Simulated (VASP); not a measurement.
# RbBi (Fm-3m) in VASP: further runs, part 3 of 3

VASP 6.6.1.

## (4) Single point, PBE

This run uses another cell than the first one, of 54.44 Å³/atom.

File INCAR:

```
SYSTEM = RbBi
PREC     = Accurate       ! precision mode
ENCUT    = 500            ! plane-wave cutoff, eV
EDIFF    = 1E-6           ! SCF threshold, eV
ISMEAR   = -1             ! smearing method
SIGMA    = 0.1            ! smearing width, eV
LREAL    = .FALSE.        ! projectors in reciprocal space
LASPH    = .TRUE.         ! aspherical terms in the spheres
NELM     = 120            ! most SCF steps
ALGO     = Normal         ! electronic algorithm
ISIF     = 2              ! what is computed and relaxed
LWAVE    = .FALSE.        ! write WAVECAR
LCHARG   = .FALSE.        ! write CHGCAR
GGA      = PE             ! functional
NBANDS   = 19             ! bands
GGA_COMPAT= .FALSE.
```

File KPOINTS:

```
Automatic mesh
0
G
  5 5 5
  0 0 0
```

File POSCAR:

```
RbBi
1.0
    0.0000000000      3.7900388323      3.7900388323
    3.7900388323      0.0000000000      3.7900388323
    3.7900388323      3.7900388323      0.0000000000
Rb Bi
1 1
Direct
    0.0000000000      0.0000000000      0.0000000000
    0.5000000000      0.5000000000      0.5000000000
```

Potentials or basis: VASP PAW PBE potentials, release 64 (Rb_sv, Bi_d).

Command:

```console
cat potpaw_PBE.64/Rb_sv/POTCAR potpaw_PBE.64/Bi_d/POTCAR > POTCAR
mpirun -np 1 vasp_std > vasp.out
```

OUTCAR:

```text
SYSTEM = RbBi
   PREC = Accurate
   ENCUT = 500
   EDIFF = 1E-6
   ISMEAR = -1
   LREAL = .FALSE.
   LASPH = .TRUE.
   NELM = 120
   ISIF = 2
   GGA = PE

 ion  position               nearest neighbor table
   1  0.000  0.000  0.000-   2 3.79   2 3.79   2 3.79   2 3.79   2 3.79   2 3.79
   2  0.500  0.500  0.500-   1 3.79   1 3.79   1 3.79   1 3.79   1 3.79   1 3.79

  LATTYP: Found a face centered cubic cell.
 ALAT       =     7.5800776646

  Lattice vectors:

 A1 = (   0.0000000000,   3.7900388323,   3.7900388323)
 A2 = (   3.7900388323,   0.0000000000,   3.7900388323)
 A3 = (   3.7900388323,   3.7900388323,   0.0000000000)

Analysis of symmetry for initial positions (statically):
=====================================================================
 Subroutine PRICEL returns:
 Original cell was already a primitive cell.

 Routine SETGRP: Setting up the symmetry group for a
 face centered cubic supercell.

 Subroutine GETGRP returns: Found 48 space group operations
 (whereof 48 operations were pure point group operations)
 out of a pool of 48 trial point group operations.

The static configuration has the point symmetry O_h .

Analysis of symmetry for dynamics (positions and initial velocities):
=====================================================================
 Subroutine PRICEL returns:
 Original cell was already a primitive cell.

 Routine SETGRP: Setting up the symmetry group for a
 face centered cubic supercell.

 Subroutine GETGRP returns: Found 48 space group operations
 (whereof 48 operations were pure point group operations)
 out of a pool of 48 trial point group operations.

The dynamic configuration has the point symmetry O_h .

 Subroutine INISYM returns: Found 48 space group operations
 (whereof 48 operations are pure point group operations),
 and found     1 'primitive' translations
[... 91 lines left out ...]
   NELECT =      24.0000    total number of electrons
   NUPDOWN=      -1.0000    fix difference up-down
   EMIN   =  10.00;   EMAX   =-10.00  energy-range for DOS
   EFERMI =   0.00;   METHOD = LEGACY
   ISMEAR =    -1;   SIGMA  =   0.10  broadening in eV -4-tet -1-fermi 0-gaus
   EFERMI_NEDOS =   21; number of points for ismear=-14 and -15
   IALGO  =     38    algorithm
   IMIX   =      4    mixing-type and parameters
     AMIX     =   0.40;   BMIX     =  1.00
     AMIX_MAG =   1.60;   BMIX_MAG =  1.00
  volume/ion in A,a.u.               =      54.44       367.39
  Fermi-wavevector in a.u.,A,eV,Ry     =   0.988913  1.868775 13.305813  0.977950
  Thomas-Fermi vector in A             =   2.120474
   LORBIT       =      0    0 simple, 1 ext, 2 COOP (PROOUT), +10 PAW based schemes
   GGA     = PE    functional components
   LHFCALC =     F    Hartree Fock is set to
   AEXX    =    0.0000 exact exchange contribution
   IVDW    =     0    specifies the selected vdW correction
   LEPSILON=     F    determine dielectric tensor
   LRPA    =     F    only Hartree local field effects (RPA)
 non-spin polarized calculation
  energy-cutoff  :      500.00
  volume of cell :      108.88
 maximum number of plane-waves:      2782
   NGX = 19   NGY = 19   NGZ = 19

 number of electron      23.9999994 magnetization

 Free energy of the ion-electron system (eV)
  ---------------------------------------------------
  ext. energy  EPLUGINS =         0.00000000
  ---------------------------------------------------
  free energy    TOTEN  =        -4.14492693 eV

  energy without entropy =       -3.96427777  energy(sigma->0) =       -4.05460235

 E-fermi :   0.8119     XC(G=0):  -7.1710

 val. band max:        0.7878391345   @ k =   0.4000   0.2000   0.0000
 cond. band min:       0.8166354067   @ k =  -0.4000   0.2000   0.0000
 fundamental gap:      0.0287962723
 Fermi energy:         0.8118913163

 k-point     1 :       0.0000    0.0000    0.0000
  band No.  band energies     occupation
      1     -25.9111      2.00000
      2     -21.2011      2.00000
      3     -21.2011      2.00000
      4     -21.1899      2.00000
      5     -21.1899      2.00000
      6     -21.1899      2.00000
[... 197 lines left out ...]
      6     -21.1888      2.00000
[... 11 lines left out ...]
     18       7.8557      0.00000
     19       7.9393      0.00000

------------------------ aborting loop because EDIFF is reached ----------------------------------------

  FORCE on cell =-STRESS in cart. coord.  units (eV):
  Direction    XX          YY          ZZ          XY          YZ          ZX
  --------------------------------------------------------------------------------------
  -------------------------------------------------------------------------------------
  Total       -0.0119754     -0.0119754     -0.0119754     -0.0000000     -0.0000000     -0.0000000
  in kB       -0.1762130     -0.1762130     -0.1762130     -0.0000000     -0.0000000     -0.0000000
  external PRESSURE =      -0.1762130 kB  Pullay stress =       0.0000000 kB

 VOLUME and BASIS-vectors are now :
 -----------------------------------------------------------------------------
  energy-cutoff  :      500.00
  volume of cell :      108.88
      direct lattice vectors                 reciprocal lattice vectors
     0.000000000  3.790038832  3.790038832    -0.131924770  0.131924770  0.131924770
     3.790038832  0.000000000  3.790038832     0.131924770 -0.131924770  0.131924770
     3.790038832  3.790038832  0.000000000     0.131924770  0.131924770 -0.131924770

 POSITION                                       TOTAL-FORCE (eV/Angst)
 -----------------------------------------------------------------------------------
      0.00000      0.00000      0.00000         0.000000      0.000000      0.000000
      3.79004      3.79004      3.79004         0.000000      0.000000     -0.000000
 -----------------------------------------------------------------------------------
    total drift:                                0.000000     -0.000000      0.000000

  FREE ENERGIE OF THE ION-ELECTRON SYSTEM (eV)
  ---------------------------------------------------
  free  energy   TOTEN  =        -4.1449269327 eV

  energy  without entropy=       -3.9642777728  energy(sigma->0) =       -4.05460235
```

OSZICAR:

```text
N       E                     dE             d eps       ncg     rms          rms(c)
DAV:   1     0.201357126728E+03    0.20136E+03   -0.11478E+04   380   0.117E+03
DAV:   2     0.130078404949E+02   -0.18835E+03   -0.18361E+03   383   0.293E+02
DAV:   3    -0.339781156785E+01   -0.16406E+02   -0.16288E+02   458   0.100E+02
DAV:   4    -0.413306895261E+01   -0.73526E+00   -0.73312E+00   647   0.208E+01
DAV:   5    -0.415240351055E+01   -0.19335E-01   -0.19331E-01   473   0.225E+00    0.282E+00
DAV:   6    -0.414520798287E+01    0.71955E-02   -0.15647E-02   558   0.873E-01    0.171E+00
DAV:   7    -0.414430474159E+01    0.90324E-03   -0.23553E-02   491   0.103E+00    0.134E-01
DAV:   8    -0.414489466261E+01   -0.58992E-03   -0.26668E-03   427   0.267E-01    0.191E-02
DAV:   9    -0.414492101131E+01   -0.26349E-04   -0.10506E-04   554   0.554E-02    0.117E-02
DAV:  10    -0.414492652570E+01   -0.55144E-05   -0.21080E-05   507   0.273E-02    0.866E-03
DAV:  11    -0.414492693266E+01   -0.40696E-06   -0.39046E-06   421   0.144E-02
   1 F= -.41449269E+01 E0= -.40546024E+01  d E =-.180649E+00
```

Run time: 28 s. Hardware: 1 thread of Intel Xeon 8481C, shared host; peak memory 0.24 GiB.

What came out:

```
Free energy            : -4.1449 eV
Pressure               : 0.0 GPa
Band gap on the k mesh : zero (bands 12 and 13 overlap by 0.76 eV)
```

Caveat: spin-orbit coupling is left out, which moves the levels of the heavy elements.

## (5) The runs side by side

| task | cell | gap on the mesh (eV) | pressure (GPa) |
| --- | --- | --- | --- |
| relaxation of cell and atoms | relaxed to 15 GPa from a = 4.929 Å, angles 60.0°, 2 atoms | none | 15.0 |
| single point | a = 4.240 Å, angles 60.0°, 2 atoms | none | 30.1 |
| single point | a = 5.360 Å, angles 60.0°, 2 atoms | none | 0.0 |

Alike in all rows: level PBE; potentials or basis VASP PAW PBE potentials, release 64 (Rb_sv, Bi_d); no spin polarisation; k mesh 5 × 5 × 5; cutoff (eV) 500; smearing fermi-dirac 0.1 eV.

Caveats: some runs use coarse meshes; spin-orbit coupling is left out, which moves the levels of the heavy elements; the cell is relaxed towards a set pressure, so the run minimises the enthalpy, not the energy (at least some runs); the volume moved by over 15 % at a fixed basis, so the end points are rough (at least some runs).

Total energies depend on the potentials used, so only differences within one code and one set of settings carry meaning.

The gap in the log of VASP goes by the Fermi energy; the results here count the filled bands.